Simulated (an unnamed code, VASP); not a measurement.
NaC3: VASP beside the unnamed code

The input INCAR:

```
SYSTEM = NaC3
  PREC = Accurate
  ENCUT = 520
  EDIFF = 1E-6
  ISMEAR = 0
  SIGMA = 0.1
  LREAL = .FALSE.
  LASPH = .TRUE.
  NELM = 60
  ALGO = Normal
  ISIF = 2
  LWAVE = .FALSE.
  LCHARG = .TRUE.
  GGA = PE
  LELF = .TRUE.
  LVHAR = .TRUE.
  NBANDS = 29
```

Contents of KPOINTS:

```
Automatic mesh
0
G
  4 4 6
  0 0 0
```

File POSCAR:

```
NaC3
1.0
    2.7260330444     -4.0746575858      0.0000000000
    2.7260330444      4.0746575858      0.0000000000
    0.0000000000      0.0000000000      3.6805092067
Na C
2 6
Direct
    0.6321000000      0.3679000000      0.2500000000
    0.3679000000      0.6321000000      0.7500000000
    0.1751000000      0.8249000000      0.2500000000
    0.8249000000      0.1751000000      0.7500000000
    0.1179000000      0.3079000000      0.2500000000
    0.8821000000      0.6921000000      0.7500000000
    0.3079000000      0.1179000000      0.7500000000
    0.6921000000      0.8821000000      0.2500000000
```

Input for the unnamed code:

```yaml
crystal:
  lattice:
    - [2.7260330444, -4.0746575858, 0.0]
    - [2.7260330444, 4.0746575858, 0.0]
    - [0.0, 0.0, 3.6805092067]
  atoms:
    - { symbol: Na, position: [0.6321, 0.3679, 0.25] }
    - { symbol: Na, position: [0.3679, 0.6321, 0.75] }
    - { symbol: C, position: [0.1751, 0.8249, 0.25] }
    - { symbol: C, position: [0.8249, 0.1751, 0.75] }
    - { symbol: C, position: [0.1179, 0.3079, 0.25] }
    - { symbol: C, position: [0.8821, 0.6921, 0.75] }
    - { symbol: C, position: [0.3079, 0.1179, 0.75] }
    - { symbol: C, position: [0.6921, 0.8821, 0.25] }
basis:
  ecutwfc: 420
kpoints:
  mp_grid: { grid: [4, 4, 6] }
hamiltonian:
  xc: pbe
scf:
  occupations: { method: gaussian, width: 0.1 }
  lower_state_search: "off"
output:
  forces: true
  stress: true
  eigenvalues: true
```

Alike in both runs: task single point; functional PBE; k mesh 4 × 4 × 6; occupations gaussian, width 0.1 eV; no spin polarisation.

|  | VASP | unnamed code |
| --- | --- | --- |
| version | VASP 6.6.1 | unnamed code |
| potentials or method | VASP PAW PBE potentials, release 64 (Na_pv, C) | scalar-relativistic, plane waves, PAW |
| plane-wave cutoff (eV) | 520 | 420 |
| valence electrons in the cell | 38 | 42 |

|  | VASP | unnamed code | unnamed code less VASP |
| --- | --- | --- | --- |
| gap on the k mesh at the Fermi level (eV) | none | none | - |
| pressure (GPa) | -10.7 | -10.8 | -0.12 |
| largest component of the traceless stress (GPa) | 8.96 | 8.95 | -0.012 |
| rms of the force components (eV/Å) | 1.177 | 1.175 | -0.0029 |

Atom by atom the forces differ by 0.003 eV/Å (rms over components). A gap of «none» marks a metal or a gap that the smearing closes. With one functional, cell and mesh, what is left measures potentials, basis and numerics. The two sets of potentials don't hold the same shells in valence.

Caveats: forces of over 1 eV/Å show positions far from the minimum, so gaps and moduli don't describe the material at rest.

Run times:

- unnamed code: 3.6 s of wall time on 1 thread of an Arm Neoverse V1, started by `dft run input.yaml --threads 1 --pin off --max-ram 2560MiB --backend cpu --events-out ev --progress --plain --runs-dir out`.

Each time is that of a single run on a host shared with other jobs, which can slow it. A run may also have computed things that aren't shown. The unnamed code was a development build.
